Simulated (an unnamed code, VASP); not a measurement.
## Two plane-wave programs on WAu

The input INCAR:

```
PREC     = Accurate       # precision mode
ENCUT    = 600            # plane-wave cutoff, eV
EDIFF    = 1E-6           # SCF threshold, eV
ISMEAR   = -1             # smearing method
SIGMA    = 0.05           # smearing width, eV
LREAL    = False          # projectors in reciprocal space
LASPH    = True           # aspherical terms in the spheres
NELM     = 80             # most SCF steps
ALGO     = Normal         # electronic algorithm
ISIF     = 3              # what is computed and relaxed
LWAVE    = False          # write WAVECAR
LCHARG   = False          # write CHGCAR
GGA      = PE             # functional
IBRION   = 2              # ionic algorithm
NSW      = 40             # ionic steps
EDIFFG   = -0.01          # ionic threshold
```

KPOINTS

```
Automatic mesh
0
Gamma
  8 8 8
```

POSCAR

```
WAu
1.0
    0.0000000000      2.7479792600      2.7479792600
    2.7479792600      0.0000000000      2.7479792600
    2.7479792600      2.7479792600      0.0000000000
W Au
1 1
Direct
    0.0000000000      0.0000000000      0.0000000000
    0.7500000000      0.7500000000      0.7500000000
```

input.yaml

```yaml
crystal:
  lattice:
    - [0.0, 2.74797926, 2.74797926]
    - [2.74797926, 0.0, 2.74797926]
    - [2.74797926, 2.74797926, 0.0]
  atoms:
    - { symbol: W, position: [0.0, 0.0, 0.0] }
    - { symbol: Au, position: [0.75, 0.75, 0.75] }
hamiltonian:
  xc: pbe
  pseudopotentials: { kind: paw }
kpoints:
  mp_grid: { grid: [8, 8, 8] }
scf:
  occupations: { method: fermi_dirac, width: 0.05 }
output:
  forces: true
  stress: true
  eigenvalues: true
relax:
  f_tol: 0.01
  max_steps: 40
  cell: { stress_tol: 0.05 }
```

The cell was built by a generator and needn't be a form met in nature.

Alike in both runs: task relaxation of cell and atoms; functional PBE; k mesh 8 × 8 × 8; occupations fermi-dirac, width 0.05 eV; no spin polarisation.

|  | VASP | unnamed code |
| --- | --- | --- |
| version | VASP 6.6.1 | unnamed code |
| potentials or method | VASP PAW PBE potentials, release 64 (W_sv_GW, Au_sv_GW) | unnamed-code PAW |
| plane-wave cutoff (eV) | 600 | 420 |
| valence electrons in the cell | 33 | 33 |

|  | VASP | unnamed code | unnamed code less VASP |
| --- | --- | --- | --- |
| gap on the k mesh at the Fermi level, each at its own relaxed structure (eV) | none | none | - |
| relaxed volume (Å³/atom) | 24.47 | 24.63 | +0.151 |
| relaxed cell length with the largest relative difference (Å) | 4.106 | 4.114 | +0.0085 |
| energy change over the relaxation (meV/atom) | -322 | -335 | -13.1 |

A gap of «none» marks a metal or a gap that the smearing closes.

Caveats: the volume moved by over 15 %; the plane-wave basis is chosen anew once the cell has moved, so the energies of steps on either side of that aren't comparable (unnamed code). Spin-orbit coupling is left out, which matters for the levels of Au, W.

Time and hardware:

|  | VASP | unnamed code |
| --- | --- | --- |
| wall time | not given | 8.8 s |
| run on | 1 core | 2 threads |
| processor | Intel Xeon Platinum 8259CL (Skylake/Cascade Lake) | Intel Xeon 6975P-C (Granite Rapids) |
| launch command | `mpirun -np 1 vasp_std > vasp.out` | `dft run input.yaml --threads 2 --pin off --max-ram 5632MiB --backend cpu --events-out ev --progress --plain --runs-dir out` |

Each run was timed once on a shared host, so it is rough. The unnamed code's time covers its whole relaxation, of 7 steps. The unnamed code was a development build.
